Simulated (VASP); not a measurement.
These are PBE GGA, VASP's PBE PAW potentials (set 64) (plane waves; VASP) values and carry that method's errors.

VASP input:

KPOINTS:
```
Automatic
0
G
  1 1 1
0 0 0
```

**INCAR**
```
SYSTEM=K atom
PREC=Normal; ENCUT=520; LREAL=F
LASPH=T; ISYM=0
EDIFF=1E-6; NELM=100; ALGO=Normal
ISMEAR=0; SIGMA=0.01
GGA=PE
ISPIN=2; MAGMOM=1; NUPDOWN=1
LWAVE=T; LCHARG=F; LORBIT=10
```

### POSCAR
```
K atom
13.0
  0.9230769231   0.0000000000   0.0000000000
  0.0000000000   0.9615384615   0.0000000000
  0.0000000000   0.0000000000   1.0000000000
K
1
direct
  0.0000000000   0.0000000000   0.0000000000
```

POTCAR, in this order: K_sv (PBE.64 set). Program: vasp_gam.

Output

### OUTCAR
```
 ion  position               nearest neighbor table
   1  0.000  0.000  0.000-
 Subroutine IBZKPT returns following result:
 Found      1 irreducible k-points:

 Following reciprocal coordinates:
            Coordinates               Weight
  0.000000  0.000000  0.000000      1.000000
   k-points           NKPTS =      1   k-points in BZ     NKDIM =      1   number of bands    NBANDS=      9
   number of dos      NEDOS =    301   number of ions     NIONS =      1
   total plane-waves  NPLWV = 392000
   dimension x,y,z NGX =    70 NGY =   70 NGZ =   80
   dimension x,y,z NGXF=   140 NGYF=  140 NGZF=  160
   ions per type =               1
   PREC   = normal    normal or accurate (medium, high low for compatibility)
   ISTART =      0    job   : 0-new  1-cont  2-samecut
   ICHARG =      2    charge: 1-file 2-atom 10-const
   ISPIN  =      2    spin polarized calculation?
   LNONCOLLINEAR =      F non collinear calculations
   LSORBIT =      F    spin-orbit coupling
   INIWAV =      1    electr: 0-lowe 1-rand  2-diag
   ENCUT  =  520.0 eV  38.22 Ry    6.18 a.u.  22.31 23.24 24.17*2*pi/ulx,y,z
   NELM   =    100;   NELMIN=  2; NELMDL= -5     # of ELM steps
   EDIFF  = 0.1E-05   stopping-criterion for ELM
   LREAL  =      F    real-space projection
...
```

File OSZICAR:
```
       N       E                     dE             d eps       ncg     rms          rms(c)
DAV:   1     0.119944193470E+03    0.11994E+03   -0.15189E+03    36   0.489E+02
DAV:   2     0.420380421086E+02   -0.77906E+02   -0.77760E+02    70   0.614E+01
DAV:   3     0.171181851673E+01   -0.40326E+02   -0.40297E+02    39   0.962E+01
DAV:   4     0.160438092314E+00   -0.15514E+01   -0.15513E+01    38   0.328E+01
DAV:   5     0.105971605002E+00   -0.54466E-01   -0.54466E-01    63   0.486E+00    0.395E+00
DAV:   6     0.196018637237E+01    0.18542E+01   -0.37130E+00    44   0.110E+01    0.155E+00
DAV:   7     0.866438349459E+00   -0.10937E+01   -0.68031E-01    46   0.510E+00    0.865E-01
DAV:   8     0.512655737182E+00   -0.35378E+00   -0.65660E-02    39   0.171E+00    0.303E-01
DAV:   9     0.267703654451E+00   -0.24495E+00   -0.31155E-02    36   0.117E+00    0.214E-01
DAV:  10    -0.158655413506E-01   -0.28357E+00   -0.75377E-02    36   0.175E+00    0.699E-02
DAV:  11    -0.943602293537E-01   -0.78495E-01   -0.15792E-02    53   0.804E-01    0.570E-02
DAV:  12    -0.150164144585E+00   -0.55804E-01   -0.11128E-02    36   0.701E-01    0.249E-02
DAV:  13    -0.174896119519E+00   -0.24732E-01   -0.73244E-03    53   0.503E-01    0.136E-02
DAV:  14    -0.177219253695E+00   -0.23231E-02   -0.76390E-04    36   0.179E-01    0.134E-02
DAV:  15    -0.188227068343E+00   -0.11008E-01   -0.42983E-03    45   0.318E-01    0.103E-02
DAV:  16    -0.188555474853E+00   -0.32841E-03   -0.88990E-05    38   0.485E-02    0.534E-03
DAV:  17    -0.188869981186E+00   -0.31451E-03   -0.20106E-05    37   0.304E-02    0.447E-03
DAV:  18    -0.189033227324E+00   -0.16325E-03   -0.20286E-05    37   0.273E-02    0.317E-03
DAV:  19    -0.189063254394E+00   -0.30027E-04   -0.92886E-06    40   0.172E-02    0.162E-03
DAV:  20    -0.189144195414E+00   -0.80941E-04   -0.82227E-06    36   0.176E-02    0.152E-03
DAV:  21    -0.189198932064E+00   -0.54737E-04   -0.70683E-06    44   0.153E-02    0.114E-03
DAV:  22    -0.189217411540E+00   -0.18479E-04   -0.64333E-06    36   0.159E-02    0.557E-04
DAV:  23    -0.189230992075E+00   -0.13581E-04   -0.36693E-06    36   0.122E-02    0.367E-04
DAV:  24    -0.189223490724E+00    0.75014E-05   -0.35408E-06    36   0.122E-02    0.211E-04
DAV:  25    -0.189222424442E+00    0.10663E-05   -0.41512E-06    36   0.124E-02    0.122E-04
DAV:  26    -0.189233609016E+00   -0.11185E-04   -0.25905E-06    36   0.103E-02    0.834E-05
DAV:  27    -0.189239684133E+00   -0.60751E-05   -0.12269E-06    36   0.760E-03    0.482E-05
DAV:  28    -0.189240842865E+00   -0.11587E-05   -0.38798E-07    36   0.414E-03    0.346E-05
DAV:  29    -0.189242929161E+00   -0.20863E-05   -0.89246E-08    28   0.200E-03    0.243E-05
DAV:  30    -0.189243236951E+00   -0.30779E-06   -0.61901E-08    28   0.157E-03
   1 F= -.18924324E+00 E0= -.18924324E+00  d E =-.156165E-37  mag=     1.0000
```

**OUTCAR**
```
------------------------ aborting loop because EDIFF is reached ----------------------------------------
  FORCE on cell =-STRESS in cart. coord.  units (eV):
  Direction    XX          YY          ZZ          XY          YZ          ZX
  --------------------------------------------------------------------------------------
  Total       -0.0609162     -0.0447080     -0.0332273      0.0000000      0.0000000     -0.0000001
  in kB       -0.0500505     -0.0367334     -0.0273005      0.0000000      0.0000000     -0.0000001
  external PRESSURE =      -0.0380281 kB  Pullay stress =       0.0000000 kB
  volume of cell :     1950.00
      direct lattice vectors                 reciprocal lattice vectors
    12.000000000  0.000000000  0.000000000     0.083333333  0.000000000  0.000000000
     0.000000000 12.500000000  0.000000000     0.000000000  0.080000000  0.000000000
     0.000000000  0.000000000 13.000000000     0.000000000  0.000000000  0.076923077
 POSITION                                       TOTAL-FORCE (eV/Angst)
 -----------------------------------------------------------------------------------
      0.00000      0.00000      0.00000        -0.000000      0.000000      0.000000
 -----------------------------------------------------------------------------------
    total drift:                               -0.000000      0.000000      0.000000
  FREE ENERGIE OF THE ION-ELECTRON SYSTEM (eV)
  ---------------------------------------------------
  free  energy   TOTEN  =        -0.1892432370 eV

  energy  without entropy=       -0.1892432370  energy(sigma->0) =       -0.18924324

 total charge

# of ion       s       p       d       tot
------------------------------------------
    1        1.989   5.537   0.000   7.526

 magnetization (x)

# of ion       s       p       d       tot
------------------------------------------
    1        0.045  -0.009   0.000   0.036
```
(Selected blocks of OUTCAR.)

The cell is a free atom in a box.
